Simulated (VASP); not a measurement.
# AlFeF5 (P1) in VASP: single point with PBE+U

Aim: the single point of AlFeF5 with PBE+U.

All numbers are computed with VASP 6.6.1; they aren't measurements. Logs are shortened: lines on timing, memory, paths and dates and some standing lists are left out, and cuts for length are marked.

### 1 The cell of the first run

The typed cell holds 7 atoms: a = 3.656 Å, b = 5.313 Å, c = 5.295 Å, α = 89.68°, β = 111.51°, γ = 70.35°.

### 2 Single point, PBE+U

INCAR reads:

```
SYSTEM = AlFeF5
PREC = Accurate
ENCUT = 600
EDIFF = 1E-6
ISMEAR = -1
SIGMA = 0.1
LREAL = .False.
LASPH = .True.
NELM = 200
ALGO = Normal
ISIF = 2
LWAVE = .False.
LCHARG = .False.
LMAXMIX = 4
LDAU = .True.
LDAUTYPE = 1
LDAUL = 2 -1 -1
LDAUU = 5.08 0 0
LDAUJ = 0.94 0 0
LDAUPRINT = 1
GGA = PE
NBANDS = 32
GGA_COMPAT = .False.
```

KPOINTS reads:

```
Automatic mesh
0
Gamma
  6 4 4
  0.5 0.5 0
```

POSCAR reads:

```
AlFeF5
1.0
   -0.0374110000     -0.0205930000      3.6560280000
    3.7665510000     -3.2823210000      1.8069050000
    3.7543310000      3.2228810000     -1.8850310000
Fe Al F
1 1 5
Direct
    0.9936580000      0.0209940000      0.0238580000
    0.0106210000      0.5080000000      0.4901690000
    0.0057130000      0.7421840000      0.7246060000
    0.0206290000      0.2585900000      0.2604290000
    0.4609450000      0.5170730000      0.4722800000
    0.7268840000      0.7848690000      0.2016790000
    0.3314270000      0.2164700000      0.7746740000
```

Potentials or basis: VASP PAW PBE potentials, release 64 (Fe, Al, F).

The run is started by

```console
$ cat potpaw_PBE.64/Fe/POTCAR potpaw_PBE.64/Al/POTCAR potpaw_PBE.64/F/POTCAR > POTCAR
$ mpirun -np 1 vasp_std > vasp.out
```

OUTCAR:

```text
SYSTEM = AlFeF5
   PREC = Accurate
   ENCUT = 600
   EDIFF = 1E-6
   ISMEAR = -1
   LREAL = .False.
   LASPH = .True.
   NELM = 200
   ISIF = 2
   GGA = PE

 ion  position               nearest neighbor table
   1  0.994  0.021  0.024-   4 1.78   7 2.15   3 2.18   6 2.21   6 2.35
   2  0.011  0.508  0.490-   5 1.70   3 1.76   4 1.80   6 1.83   7 1.87   5 1.96
   3  0.006  0.742  0.725-   2 1.76   1 2.18
   4  0.021  0.259  0.260-   1 1.78   2 1.80
   5  0.461  0.517  0.472-   2 1.70   2 1.96
   6  0.727  0.785  0.202-   2 1.83   1 2.21   1 2.35
   7  0.331  0.216  0.775-   2 1.87   1 2.15

  LATTYP: Found a triclinic cell.
 ALAT       =     5.3127623005
 B/A-ratio  =     1.2206264792
 C/A-ratio  =     0.6882064712
 COS(alpha) =     0.0110904660
 COS(beta)  =     0.3363088958
 COS(gamma) =     0.6250997364

  Lattice vectors:

 A1 = (  -3.7665510000,   3.2823210000,  -1.8069050000)
 A2 = (  -0.0496310000,   6.4846090000,  -0.0359080000)
 A3 = (   0.0374110000,   0.0205930000,  -3.6560280000)

Analysis of symmetry for initial positions (statically):
=====================================================================
 Subroutine PRICEL returns:
 Original cell was already a primitive cell.

 Routine SETGRP: Setting up the symmetry group for a
 triclinic supercell.

 Subroutine GETGRP returns: Found  1 space group operations
 (whereof  1 operations were pure point group operations)
 out of a pool of  2 trial point group operations.

The static configuration has the point symmetry C_1 .

Analysis of symmetry for dynamics (positions and initial velocities):
=====================================================================
 Subroutine PRICEL returns:
[... 168 lines left out ...]
 -0.0219  0.0576  0.0247  0.0119  0.0091
  0.0071  0.0247  0.7395 -0.0118  0.3682
  0.0009  0.0119 -0.0118  0.9738  0.0192
 -0.0105  0.0091  0.3682  0.0192  0.3522

spin component  2

  0.9718 -0.0219  0.0071  0.0009 -0.0105
 -0.0219  0.0576  0.0247  0.0119  0.0091
  0.0071  0.0247  0.7395 -0.0118  0.3682
  0.0009  0.0119 -0.0118  0.9738  0.0192
 -0.0105  0.0091  0.3682  0.0192  0.3522

 occupancies and eigenvectors

  o =  0.0557  v =  0.0249  0.9962 -0.0639 -0.0148  0.0508  0.0000  0.0000  0.0000  0.0000  0.0000      0.0000  0.0000  0.0000  0.0000  0.0000  0.0000  0.0000  0.0000  0.0000  0.0000
  o =  0.0557  v =  0.0000  0.0000  0.0000  0.0000  0.0000  0.0249  0.9962 -0.0639 -0.0148  0.0508      0.0000  0.0000  0.0000  0.0000  0.0000  0.0000  0.0000  0.0000  0.0000  0.0000
  o =  0.1295  v =  0.0000  0.0000  0.0000  0.0000  0.0000 -0.0130  0.0771  0.5132  0.0255 -0.8543      0.0000  0.0000  0.0000  0.0000  0.0000  0.0000  0.0000  0.0000  0.0000  0.0000
  o =  0.1295  v = -0.0130  0.0771  0.5132  0.0255 -0.8543  0.0000  0.0000  0.0000  0.0000  0.0000      0.0000  0.0000  0.0000  0.0000  0.0000  0.0000  0.0000  0.0000  0.0000  0.0000
  o =  0.9626  v = -0.0089  0.0286  0.8557 -0.0159  0.5163  0.0000  0.0000  0.0000  0.0000  0.0000      0.0000  0.0000  0.0000  0.0000  0.0000  0.0000  0.0000  0.0000  0.0000  0.0000
  o =  0.9626  v =  0.0000  0.0000  0.0000  0.0000  0.0000 -0.0089  0.0286  0.8557 -0.0159  0.5163      0.0000  0.0000  0.0000  0.0000  0.0000  0.0000  0.0000  0.0000  0.0000  0.0000
  o =  0.9725  v =  0.0000  0.0000  0.0000  0.0000  0.0000 -0.9893  0.0252 -0.0158  0.1422  0.0121      0.0000  0.0000  0.0000  0.0000  0.0000  0.0000  0.0000  0.0000  0.0000  0.0000
  o =  0.9725  v = -0.9893  0.0252 -0.0158  0.1422  0.0121  0.0000  0.0000  0.0000  0.0000  0.0000      0.0000  0.0000  0.0000  0.0000  0.0000  0.0000  0.0000  0.0000  0.0000  0.0000
  o =  0.9746  v =  0.0000  0.0000  0.0000  0.0000  0.0000 -0.1428 -0.0097 -0.0018 -0.9893 -0.0294      0.0000  0.0000  0.0000  0.0000  0.0000  0.0000  0.0000  0.0000  0.0000  0.0000
  o =  0.9746  v = -0.1428 -0.0097 -0.0018 -0.9893 -0.0294  0.0000  0.0000  0.0000  0.0000  0.0000      0.0000  0.0000  0.0000  0.0000  0.0000  0.0000  0.0000  0.0000  0.0000  0.0000

 number of electron      46.0000006 magnetization

 Free energy of the ion-electron system (eV)
  ---------------------------------------------------
  ext. energy  EPLUGINS =         0.00000000
  ---------------------------------------------------
  free energy    TOTEN  =       -36.41678765 eV

  energy without entropy =      -36.41678645  energy(sigma->0) =      -36.41678705

 E-fermi :   1.0977     XC(G=0):  -9.2144

 val. band max:       -0.3923656387   @ k =  -0.0833   0.3750   0.5000
 cond. band min:       2.5746604948   @ k =   0.4167   0.3750   0.5000
 fundamental gap:      2.9670261335
 Fermi energy:         1.0976925452

 k-point     1 :       0.0833    0.1250    0.0000
  band No.  band energies     occupation
      1     -23.2451      2.00000
      2     -22.4514      2.00000
      3     -22.1299      2.00000
      4     -21.9545      2.00000
      5     -21.2664      2.00000
      6      -6.8408      2.00000
[... 829 lines left out ...]
     31      13.1352      0.00000
     32      14.2200      0.00000

 [... further k-points ...]

------------------------ aborting loop because EDIFF is reached ----------------------------------------

  FORCE on cell =-STRESS in cart. coord.  units (eV):
  Direction    XX          YY          ZZ          XY          YZ          ZX
  --------------------------------------------------------------------------------------
  -------------------------------------------------------------------------------------
  Total        2.4394844     -2.3074199     -3.1597897      0.3985859     -0.4380330      0.6327637
  in kB       43.8493247    -41.4754883    -56.7966933      7.1645148     -7.8735694     11.3738228
  external PRESSURE =     -18.1409523 kB  Pullay stress =       0.0000000 kB

 VOLUME and BASIS-vectors are now :
 -----------------------------------------------------------------------------
  energy-cutoff  :      600.00
  volume of cell :       89.13
      direct lattice vectors                 reciprocal lattice vectors
    -0.037411000 -0.020593000  3.656028000     0.004081889  0.155762233  0.274439999
     3.766551000 -3.282321000  1.806905000     0.131757379 -0.153200189  0.000485315
     3.754331000  3.222881000 -1.885031000     0.134213478  0.155250974  0.002247834

 POSITION                                       TOTAL-FORCE (eV/Angst)
 -----------------------------------------------------------------------------------
      0.13147     -0.01248      3.62580        -4.193420     -0.089696     -0.327533
      3.75327     -0.08788      0.03275         0.409845      0.332439     -1.548800
      5.51567     -0.10088     -0.00396         1.200986      0.147603     -0.264309
      1.95096     -0.00987      0.05175         1.986184     -0.101670     -0.269504
      3.70343     -0.18459      1.72927        -0.093487      0.187402      3.042676
      3.68623     -1.94117      3.69552         0.262185     -1.196273     -0.325911
      3.71133      1.77933      0.14256         0.427707      0.720195     -0.306619
 -----------------------------------------------------------------------------------
    total drift:                                0.000749      0.000464      0.000118

  FREE ENERGIE OF THE ION-ELECTRON SYSTEM (eV)
  ---------------------------------------------------
  free  energy   TOTEN  =       -36.4167876489 eV

  energy  without entropy=      -36.4167864511  energy(sigma->0) =      -36.41678705
```

stdout:

```text
POSCAR found type information on POSCAR FeAlF
 POSCAR found :  3 types and       7 ions
 scaLAPACK will be used
 LDA part: xc-table for (Slater+PW92), standard interpolation
 POSCAR, INCAR and KPOINTS ok, starting setup
 FFT: planning ... GRIDC
 FFT: planning ... GRID_SOFT
 FFT: planning ... GRID
 WAVECAR not read
 entering main loop
```

Wall time 5 min (1 thread of Intel Xeon 8481C, shared host); peak memory 0.31 GiB.

Results:

```
Free energy            : -36.4168 eV
Pressure               : -1.8 GPa
Largest force          : 4.207 eV/Å
Band gap on the k mesh : 2.97 eV (least direct gap 2.99 eV)
```

Forces in eV/Å, atoms in the order of the input:
```
Fe  -4.193 -0.090 -0.328
Al   0.410  0.332 -1.549
F    1.201  0.148 -0.264
F    1.986 -0.102 -0.270
F   -0.093  0.187  3.043
F    0.262 -1.196 -0.326
F    0.428  0.720 -0.307
```

Eigenvalues of the final occupation matrices:
```tsv
site	spin	trace	eigenvalues
site 1 d	1	3.09	0.06 0.13 0.96 0.97 0.97
site 1 d	2	3.09	0.06 0.13 0.96 0.97 0.97
```

Caveat: the stress differs along the axes, from -6 to 4 GPa; a shifted mesh leaves out Γ, where band edges can lie; the run has no spin polarisation; forces of over 1 eV/Å act on the atoms, so gaps and moduli don't describe the material at rest.
